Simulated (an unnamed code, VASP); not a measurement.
## Cross-check of TiO2 between VASP and the unnamed code

One calculation is typed for both programs; each brings its own data sets. How far apart do they land? The cell is generated by rule, not measured, and may not be a known phase. The cell is taken from a series of runs on this material, whose earlier steps may have relaxed, scaled, displaced or heated it; both programs get it as it stands.

Calculated with the unnamed code; plane waves, with VASP 6.6.1 beside it; r2SCAN.

## Step 1: The starting structure

It takes space group P-3m1 (No. 164, trigonal). The conventional cell has a = 2.907 Å, b = 2.907 Å, c = 4.710 Å, α = 90.00°, β = 90.00°, γ = 120.00°. Nearest to Ti lie 6 O at 2.05 Å. Nearest to O lie 3 Ti at 2.05 Å. Farther neighbours and most contacts between anions are not listed.

## Step 2: VASP: single point, r2SCAN, pair 1

A single point takes one fixed geometry, so differences don't come from the geometry; what else differs is listed under the comparison.

Lines of VASP's logs that name or quote its potential files are left out.

INCAR reads:

```
SYSTEM = TiO2
PREC = Accurate
ENCUT = 660
EDIFF = 1E-06
NELM = 120
ISMEAR = 0
SIGMA = 0.1
LREAL = .FALSE.
ALGO = Normal
METAGGA = R2SCAN
LASPH = .TRUE.
NBANDS = 18
LORBIT = 11
LWAVE = .FALSE.
LCHARG = .FALSE.
ISIF = 2
GGA_COMPAT = .FALSE.
EFERMI = MIDGAP
LMIXTAU = .TRUE.
KPAR = 2
```

POSCAR reads:

```
TiO2
1.0
    2.9072500000      0.0000000000      0.0000000000
   -1.4536200000      2.5177500000      0.0000000000
    0.0000000000      0.0000000000      4.7097400000
Ti O
1 2
Direct
    0.0000000000      0.0000000000      0.0000000000
    0.3333333333      0.6666666667      0.2500000000
    0.6666666667      0.3333333333      0.7500000000
```

KPOINTS reads:

```
Automatic mesh
0
Gamma
9 9 4
0 0 0
```

PAW data sets: Ti_sv and O (PBE family, release 64).

Started as:

```console
$ mpirun -np 2 vasp_std
```

Numbers of over 12 decimals in the logs are rounded to 6 here.

Output:

```text
[banner, memory and clock lines left out]
running    2 mpi-ranks, on    1 nodes
 distrk:  each k-point on    1 cores,    2 groups
 distr:  one band on    1 cores,    1 groups

 POSCAR found type information on POSCAR TiO
 POSCAR found :  2 types and       3 ions
|                                                                             |
|               ----> ADVICE to this user running VASP <----                  |
|                                                                             |
|     You enforced a specific xc type in the INCAR file but a different       |
|     [... a line on the potential file left out ...]
|     I HOPE YOU KNOW WHAT YOU ARE DOING!                                     |
|                                                                             |

 LDA part: xc-table for (None), standard interpolation
 POSCAR, INCAR and KPOINTS ok, starting setup
 FFT: planning ... GRIDC
 FFT: planning ... GRID_SOFT
 FFT: planning ... GRID
 WAVECAR not read
 entering main loop
       N       E                     dE             d eps       ncg     rms          rms(c)
DAV:   1     0.275202038282E+03    0.27520E+03   -0.15218E+04  1548   0.184E+03
DAV:   2    -0.212787803971E+02   -0.29648E+03   -0.28654E+03  1724   0.469E+02
DAV:   3    -0.477082139479E+02   -0.26429E+02   -0.26102E+02  1792   0.139E+02
DAV:   4    -0.490284077697E+02   -0.13202E+01   -0.13159E+01  2288   0.281E+01
DAV:   5    -0.490499002715E+02   -0.21493E-01   -0.21486E-01  1924   0.355E+00    0.196E+01
DAV:   6    -0.359561041351E+02    0.13094E+02   -0.38471E+01  1894   0.811E+01    0.863E+00
DAV:   7    -0.335509372024E+02    0.24052E+01   -0.89422E+00  1870   0.268E+01    0.535E+00
DAV:   8    -0.339868576552E+02   -0.43592E+00   -0.50514E+00  2024   0.218E+01    0.619E+00
DAV:   9    -0.334502314232E+02    0.53663E+00   -0.15740E+00  1764   0.122E+01    0.172E+00
DAV:  10    -0.334607456030E+02   -0.10514E-01   -0.32129E-01  1578   0.569E+00    0.840E-01
DAV:  11    -0.335391264090E+02   -0.78381E-01   -0.19666E-02  1654   0.182E+00    0.385E-01
DAV:  12    -0.335507746456E+02   -0.11648E-01   -0.28573E-02  1574   0.167E+00    0.193E-01
DAV:  13    -0.335727884686E+02   -0.22014E-01   -0.77584E-03  1610   0.887E-01    0.882E-02
DAV:  14    -0.335751099815E+02   -0.23215E-02   -0.11274E-03  1594   0.357E-01    0.526E-02
DAV:  15    -0.335772410327E+02   -0.21311E-02   -0.58359E-04  1576   0.268E-01    0.511E-02
DAV:  16    -0.335773652551E+02   -0.12422E-03   -0.19409E-04  1756   0.149E-01    0.625E-03
DAV:  17    -0.335773521849E+02    0.13070E-04   -0.16333E-05  1636   0.453E-02    0.954E-03
DAV:  18    -0.335773602430E+02   -0.80582E-05   -0.99726E-06  1764   0.329E-02    0.405E-03
DAV:  19    -0.335773644183E+02   -0.41752E-05   -0.27953E-06  1634   0.196E-02    0.844E-04
DAV:  20    -0.335773646532E+02   -0.23492E-06   -0.11302E-07   874   0.359E-03
   1 F= -.33577365E+02 E0= -.33577365E+02  d E =-.135079E-49
```

From OUTCAR (step 2):

```text
ion  position               nearest neighbor table
   1  0.000  0.000  0.000-   2 2.05   3 2.05   2 2.05   3 2.05   3 2.05   2 2.05
   2  0.333  0.667  0.250-   1 2.05   1 2.05   1 2.05
   3  0.667  0.333  0.750-   1 2.05   1 2.05   1 2.05

  LATTYP: Found a hexagonal cell.
 ALAT       =     2.9072500000
 C/A-ratio  =     1.6199982802

 Subroutine GETGRP returns: Found 12 space group operations
 (whereof 12 operations were pure point group operations)

The static configuration has the point symmetry D_3d.

 Found     43 irreducible k-points:

   k-points           NKPTS =     43   k-points in BZ     NKDIM =     43   number of bands    NBANDS=     18

   dimension x,y,z NGX =    24 NGY =   24 NGZ =   40
   dimension x,y,z NGXF=    48 NGYF=   48 NGZF=   80

   ENCUT  =  660.0 eV  48.51 Ry    6.96 a.u.   6.09  6.09  9.87*2*pi/ulx,y,z

   NELECT =      24.0000    total number of electrons

 k-points in reciprocal lattice and weights: Automatic mesh
   0.00000000  0.00000000  0.00000000       0.003
   0.11111111  0.00000000  0.00000000       0.019
   0.22222222  0.00000000  0.00000000       0.019
   0.33333333  0.00000000  0.00000000       0.019
   0.44444444  0.00000000  0.00000000       0.019
   0.11111111  0.11111111  0.00000000       0.019
   0.22222222  0.11111111  0.00000000       0.037
   0.33333333  0.11111111  0.00000000       0.037
   0.44444444  0.11111111  0.00000000       0.019
[...]
0.33333333  0.22222222  0.50000000       0.037
   0.33333333  0.33333333  0.50000000       0.006

 average (electrostatic) potential at core
       1 -82.3913       2 -74.3695       3 -74.3695

 E-fermi :   3.9159

 k-point     1 :       0.0000    0.0000    0.0000
  band No.  band energies     occupation
    ...
      8       0.0215      2.00000
      9       0.0215      2.00000
     10       2.7017      2.00000
     11       2.7017      2.00000
     12       2.8719      2.00000
     13       5.5486      0.00000
     14       5.5486      0.00000
     15       6.3059      0.00000
     16       8.5195      0.00000
     17       8.5195      0.00000
    ...

 k-point     2 :       0.1111    0.0000    0.0000
  band No.  band energies     occupation
    ...
      8      -0.1075      2.00000
      9       0.1108      2.00000
     10       2.0443      2.00000
     11       2.4583      2.00000
     12       2.8732      2.00000
     13       5.5809      0.00000
     14       5.7913      0.00000
     15       6.3410      0.00000
     16       8.4343      0.00000
     17       8.5407      0.00000
    ...

 k-point     3 :       0.2222    0.0000    0.0000
  band No.  band energies     occupation
    ...
      8      -0.2441      2.00000
      9       0.2977      2.00000
     10       0.7136      2.00000
     11       2.0255      2.00000
     12       2.6136      2.00000
     13       5.4699      0.00000
     14       6.2418      0.00000
     15       6.5523      0.00000
     16       8.4246      0.00000
     17       8.6399      0.00000
    ...

  Total       -0.8189129     -0.8189114     -8.3178626     -0.0000016      0.0000000      0.0000000
  in kB      -38.0589120    -38.0588408   -386.5720102     -0.0000756      0.0000000      0.0000000
  external PRESSURE =    -154.2299210 kB  Pullay stress =       0.0000000 kB

  energy-cutoff  :      660.00
  volume of cell :       34.47
      direct lattice vectors                 reciprocal lattice vectors
     2.907250000  0.000000000  0.000000000     0.343967667  0.198589328  0.000000000
    -1.453620000  2.517750000  0.000000000     0.000000000  0.397180022  0.000000000
     0.000000000  0.000000000  4.709740000     0.000000000  0.000000000  0.212325946

 POSITION                                       TOTAL-FORCE (eV/Angst)
 -----------------------------------------------------------------------------------
      0.00000      0.00000      0.00000         0.000000      0.000000      0.000000
      0.00000      1.67850      1.17744         0.000000     -0.000000     -3.816171
      1.45363      0.83925      3.53231        -0.000000      0.000000      3.816171
 -----------------------------------------------------------------------------------
    total drift:                               -0.000000      0.000000     -0.000000

  FREE ENERGIE OF THE ION-ELECTRON SYSTEM (eV)
  ---------------------------------------------------
  free  energy   TOTEN  =       -33.5773646532 eV

  energy  without entropy=      -33.5773646532  energy(sigma->0) =      -33.57736465

 total charge
# of ion       s       p       d       tot
------------------------------------------
    1        2.197   6.254   1.657  10.107
    2        1.584   3.397   0.000   4.981
    3        1.584   3.397   0.000   4.981
--------------------------------------------------
tot          5.365  13.048   1.657  20.069

[... 3 further parts left out ...]
```

This run has no spin polarisation, so a moment on Ti, if there is one, isn't seen.

## Step 3: unnamed code: single point, r2SCAN, pair 1

The unnamed code runs on its default PAW (the set named soft_2) files.

The same cell, functional, mesh and smearing now go to the unnamed code, which takes its cutoff from its data sets.

input.yaml reads:

```yaml
crystal:
  lattice:
    - [2.90725, 0.0, 0.0]
    - [-1.45362, 2.51775, 0.0]
    - [0.0, 0.0, 4.70974]
  atoms:
    - { symbol: Ti, position: [0.0, 0.0, 0.0] }
    - { symbol: O, position: [0.333333, 0.666667, 0.25] }
    - { symbol: O, position: [0.666667, 0.333333, 0.75] }
kpoints:
  mp_grid: { grid: [9, 9, 4] }
hamiltonian:
  xc: r2scan
scf:
  occupations: { method: gaussian, width: 0.1 }
output:
  forces: true
  stress: true
  eigenvalues: true
```

Started as:

```console
$ dft run input.yaml --threads 4 --pin off --max-ram 7168MiB --backend cpu --events-out ev --progress --plain --runs-dir out
```

Output:

```text
Warning: the atoms were moved onto the symmetric positions of the space group found under crystal.symmetry.tolerance 1.0e-5 (fractional; no operation is sought that the atoms, as they stand in a round, miss by more than twice it, and no atom is moved by as much as it), and the run uses the moved positions. Before a round's move an operation carried an atom to 2.91e-6 Å from where it should land, the largest such dist [...]
Engine: dft, aarch64-unknown-linux-gnu
Pseudopotentials: kind: paw
Pseudopotential: Ti, paw, valence charge 12, recommended cutoff 500 eV (meta_gga), Ti.paw
Pseudopotential: O, paw, valence charge 6, recommended cutoff 500 eV (meta_gga), O.paw
Functional definition: r2SCAN
  parameter k0 = 0.174
  parameter k1 = 0.065
  parameter a1 = 4.9479
  exchange = r2scan_x(k0 = k0, k1 = k1, a1 = a1)
  correlation = r2scan_c
Crystal: 3 atoms, lattice volume = 34.474 Å³
Basis set: ecut = 500 eV, 881 PW (Γ), exchange–correlation on 96×96×144 points (64 copies of the dense FFT grid, shifted against one another)
Bands: 16, of which v1, the nominal top of the filled ones, is band 12 counted from 1 (11 counted from 0)
Symmetry: 12 space group operations
Space group: P-3m1 (ITA 164), of the structure as read, at distance tolerance 3.3e-5 Å
k-points: 43 of 324
Non-local potential: Ti, projectors of the file, l = 0: 3, l = 1: 2, l = 2: 3, l = 3: 1
Non-local potential: O, projectors of the file, l = 0: 2, l = 1: 2, l = 2: 1
PAW form: soft (Blöchl's): semilocal exchange-correlation on the pseudo side does not see the compensation charge
PAW frozen core: Ti, regenerated for the run's functional (the file was generated under x = pbe(κ = 0.804, μ = 0.219515), c = pbe(β = 0.066725))
PAW frozen core: O, regenerated for the run's functional (the file was generated under x = pbe(κ = 0.804, μ = 0.219515), c = pbe(β = 0.066725))
PAW one-centre angular grid: Ti, 590 points (default); XC on 160 Gauss nodes
PAW one-centre angular grid: O, 302 points (default); XC on 160 Gauss nodes
Initial density: superposition of atomic densities (neutral atoms: chi_scale 0, normalization atom), corrected by the library's trained network
Initial wavefunctions: pseudopotential atomic-orbital guess
Functional: x = r2scan, c = r2scan; τ floored in thin density (d = 2e-4 eV/Å³)
SCF iter   1: F=—  HF=-3644.958820 eV  |F-HF|=—  |Δ(HF+E_count)|=         —  Δρ=2.85e-2  dr2=4.14e-1  dr2_τ=1.52e-1  ethr=1.77e-3  ⟨swp⟩=5.7  Hψ=3417  notcnv=0
preconditioner: auto → none  [insulator: Δε(μ)=2.490 eV  Ē_g=10.482 eV  σ=0.100 eV  W_gap=1.00  n_scr=8 (ndim 8)  ℏωp=25.3 eV  f_vac=0.059  D(μ)=0.00/eV (n_scr^D=0)  ε∞_Penn≈6.8]
SCF iter   2: F=—  HF=-3645.200851 eV  |F-HF|=—  |Δ(HF+E_count)|=   2.42e-1  Δρ=6.46e-2  dr2=1.85e0  dr2_τ=1.32e-1  ethr=1.73e-3  ⟨swp⟩=3.9  Hψ=1788  notcnv=0  recentre
SCF iter   3: F=—  HF=-3644.958560 eV  |F-HF|=—  |Δ(HF+E_count)|=   2.42e-1  Δρ=7.05e-3  dr2=2.12e-2  dr2_τ=5.32e-4  ethr=1.73e-3  ⟨swp⟩=2.2  Hψ=1155  notcnv=0
SCF iter   4: F=—  HF=-3644.956651 eV  |F-HF|=—  |Δ(HF+E_count)|=   1.91e-3  Δρ=4.52e-3  dr2=9.75e-3  dr2_τ=4.65e-4  ethr=8.83e-5  ⟨swp⟩=2.3  Hψ=1323  notcnv=0
SCF iter   5: F=—  HF=-3644.955316 eV  |F-HF|=—  |Δ(HF+E_count)|=   1.33e-3  Δρ=1.37e-3  dr2=7.61e-4  dr2_τ=1.35e-5  ethr=4.06e-5  ⟨swp⟩=1.9  Hψ=729  notcnv=0
SCF iter   6: F=—  HF=-3644.955209 eV  |F-HF|=—  |Δ(HF+E_count)|=   1.07e-4  Δρ=1.44e-4  dr2=3.63e-6  dr2_τ=7.32e-7  ethr=3.17e-6  ⟨swp⟩=2.3  Hψ=816  notcnv=0
SCF iter   7: F=—  HF=-3644.955217 eV  |F-HF|=—  |Δ(HF+E_count)|=   8.40e-6  Δρ=1.18e-4  dr2=7.80e-6  dr2_τ=2.56e-7  ethr=1.51e-8  ⟨swp⟩=2.2  Hψ=1215  notcnv=0
SCF iter   8: F=-3644.955216 eV  HF=-3644.955216 eV  |F-HF|=6.89e-8  |Δ(HF+E_count)|=   1.11e-6  Δρ=1.13e-5  dr2=8.31e-8  dr2_τ=1.55e-9  ethr=4.17e-10  ⟨swp⟩=4.4  Hψ=3216  notcnv=0
SCF 1 converged in 8 iterations: F = -3644.955216 eV  dr2 = 8.31e-8
  greatest PAW one-centre occupation: 0.999 electrons in one spin orbital (limit 2), on the Ti atom at site 0 (counted from 0), in its partial waves of l = 1
SCF converged after 8 iterations
Free energy (F): -3644.955216 eV
Harris-Foulkes:  -3644.955216 eV  (|F-HF|=6.89e-8)
Internal energy: -3644.955216 eV  (E = F + TS)
E sigma→0 (E₀):  -3644.955216 eV
Fermi energy:    7.770370 eV
--- Per-component energies (eV) ---
  E_band       = -258.062831
  E_kinetic    = 618.604274
  E_local      = -1770.644067  (includes V_loc(G=0)·N_el)
  E_nonlocal   = 96.246042
  E_hartree    = 683.432790
  E_xc         = -239.856089
  E_vxc        = -344.735077  (∫ρ·V_xc dr)
  E_paw        = -1372.373577  (= ΣΔE_a)
  E_vpaw       = -247.456608  (= ΣTr[D̂ρ^β])
  E_aug_tail   = 0.001881  (compensation charges beyond the density's cutoff)
  E_vtau       = 23.047278  (kinetic-family band-sum trace: ∫τ·v_τ [+ j·A + Jᵃ·Aᵃ] dr)
  E_ewald      = -1660.049132
  E_core_change = -0.317339  (= ΣΔE_core)
  E_smearing   = -0.000000  (= −TS)
  E_closure    = 0.000000  (closes the sum)
  Σ components = -3644.955216   (vs F -3644.955216, Δ=0.00e0)
--- Forces (eV/Å), atoms counted from 1 ---
  atom   1  Ti     0.00000000     0.00000000     0.00000000
  atom   2  O      0.00000000    -0.00000000    -3.90129145
  atom   3  O      0.00000000     0.00000000     3.90129145
  max |Σ_I F_I| component: 9.25e-18 eV/Å
--- Stress (GPa, compression-positive) ---
       -4.850436      -0.000000       0.000000
       -0.000000      -4.850436       0.000000
        0.000000       0.000000     -39.113133
  P = ⅓ Tr σ = -16.2713 GPa (-162.713 kbar)
--- Band table (eV; the first three rows and the last of 43) ---
  k-point 0: bands = [... 8 lower, 3.9066, 6.5755, 6.5755, 6.7361, 9.3918, 9.3918, 10.1467, 12.4062]
  k-point 1: bands = [... 8 lower, 3.9339, 5.9392, 6.5148, 6.5148, 9.3838, 9.3838, 10.3203, 12.4655]
  k-point 2: bands = [... 8 lower, 3.9623, 4.9423, 6.4536, 6.4536, 9.3757, 9.3757, 10.4331, 12.5242]
  k-point 42: bands = [... 8 lower, 4.2030, 4.8909, 4.8909, 4.9046, 10.1549, 10.3044, 10.3044, 12.8524]
```

It took 1 s on 4 threads of Arm Neoverse V2, shared host; peak memory 0.4 GiB.

Reading the cycles: dr2 is the Hartree energy of the density residual (eV), the measure of convergence; HF is the Harris–Foulkes estimate of the energy, which meets the free energy F at convergence.

The run ends at a pressure of -16.27 GPa, with forces up to 3.9 eV/Å.

## Step 4: Comparison

Known differences besides the potentials themselves: VASP keeps PBE cores, the unnamed code makes them for the functional; the cutoff is 500 eV in the unnamed code and 660 eV in VASP; in our runs with r2SCAN, forces from VASP's data set Ti_sv part from the unnamed code's all-electron ones, so neither program is the reference here. Total energies have different zeros and are not compared.

The two programs side by side:

```
              quantity  unnamed   VASP  difference
        pressure (GPa)  -16.27  -15.42       -0.85
gap on the k mesh (eV)   2.068   2.085      -0.018
```

Forces (eV/Å; atoms numbered as in POSCAR):

```
atom       unnamed x, y, z          VASP x, y, z
 Ti1   0.000, 0.000, 0.000   0.000, 0.000, 0.000
  O2  0.000, 0.000, -3.901  0.000, 0.000, -3.816
  O3   0.000, 0.000, 3.901   0.000, 0.000, 3.816
```

The forces differ by 40 meV/Å r.m.s., which is 2.2 % of the r.m.s. force of 1.799 eV/Å (both taken over all components). A gap on the mesh is an upper bound, since the band edges may lie between its points.

## Step 5: unnamed code: single point, r2SCAN, pair 2

With cell and atoms fixed, the geometry can't cause a difference; cores, projectors, grids and the points listed under the comparison can. This pair takes another cell of the material, with 9 atoms against 3 for the pair before.

The cell is taken from a series of runs on this material, whose earlier steps may have relaxed, scaled, displaced or heated it; both programs get it as it stands.

input.yaml reads:

```yaml
crystal:
  lattice:
    - [0.0, 0.0, 4.7603657471]
    - [4.4607328738, 2.5753994198, 0.0]
    - [5.1145e-06, 5.1508076981, 0.0]
  atoms:
    - { symbol: Ti, position: [-0.0168054314, 0.6666667843, 0.666666549] }
    - { symbol: Ti, position: [0.0168054305, -1.176e-07, 1.176e-07] }
    - { symbol: Ti, position: [9.0e-10, 0.3333333333, 0.3333333333] }
    - { symbol: O, position: [0.2005695686, 0.0002416302, 0.3328501072] }
    - { symbol: O, position: [0.2005696691, 0.3328501072, 0.6669082968] }
    - { symbol: O, position: [0.2005696188, 0.6669082977, 1.0002415785] }
    - { symbol: O, position: [0.7994303309, 0.3338165595, 0.9997583961] }
    - { symbol: O, position: [0.7994304314, 0.6664250365, 0.3338165595] }
    - { symbol: O, position: [0.7994303812, -0.0002416048, 0.6664250619] }
kpoints:
  mp_grid: { grid: [4, 6, 6] }
hamiltonian:
  xc: r2scan
scf:
  occupations: { method: gaussian, width: 0.02 }
output:
  forces: true
  stress: true
  eigenvalues: true
```

Output:

```text
[...]
Crystal: 9 atoms, lattice volume = 109.376 Å³
Basis set: ecut = 500 eV, 2801 PW (Γ), exchange–correlation on 144×160×160 points (64 copies of the dense FFT grid, shifted against one another)
Bands: 45, of which v1, the nominal top of the filled ones, is band 36 counted from 1 (35 counted from 0)
Symmetry: 6 space group operations
[...]
k-point 0: bands = [... 32 lower, 4.6477, 5.4459, 5.4459, 5.5274, 8.8271, 8.8271, 8.9416, 8.9866, ... 4 higher]
  k-point 1: bands = [... 32 lower, 4.8509, 5.0103, 5.2184, 5.6366, 8.9723, 9.0259, 9.0506, 9.1146, ... 4 higher]
  k-point 2: bands = [... 32 lower, 4.6874, 4.7191, 5.2993, 5.7909, 9.1040, 9.3302, 9.3533, 9.4295, ... 4 higher]
  k-point 29: bands = [... 32 lower, 4.4309, 5.4418, 5.4418, 5.4544, 9.2388, 9.2388, 9.2441, 9.8153, ... 4 higher]
[key lines of the parts left out:]
SCF converged after 9 iterations
Free energy (F): -10937.467246 eV
Fermi energy:    7.302334 eV
P = ⅓ Tr σ = 0.1863 GPa (1.863 kbar)
```

Run time: 5.6 s. Hardware: 4 threads of Arm Neoverse V2, shared host; peak memory 0.73 GiB.

The run ends at a pressure of 0.19 GPa, with forces up to 0.17 eV/Å.

(Continued in part 2 of 2.)

[Lines on the potential files, build, host, timing and source positions are cut from VASP's logs without a mark.]

[Logs are printed without paths, hosts, clocks, repeated set-up lines and the standing remarks that a program may print on its own settings, such as how far it seeks lower states.]

[Hosts, paths, dates, database ids (printed as entryN), source tags and the programs' standing remarks are cut or masked in the printed files.]

[VASP runs that did not converge can be left out without a line of their own.]
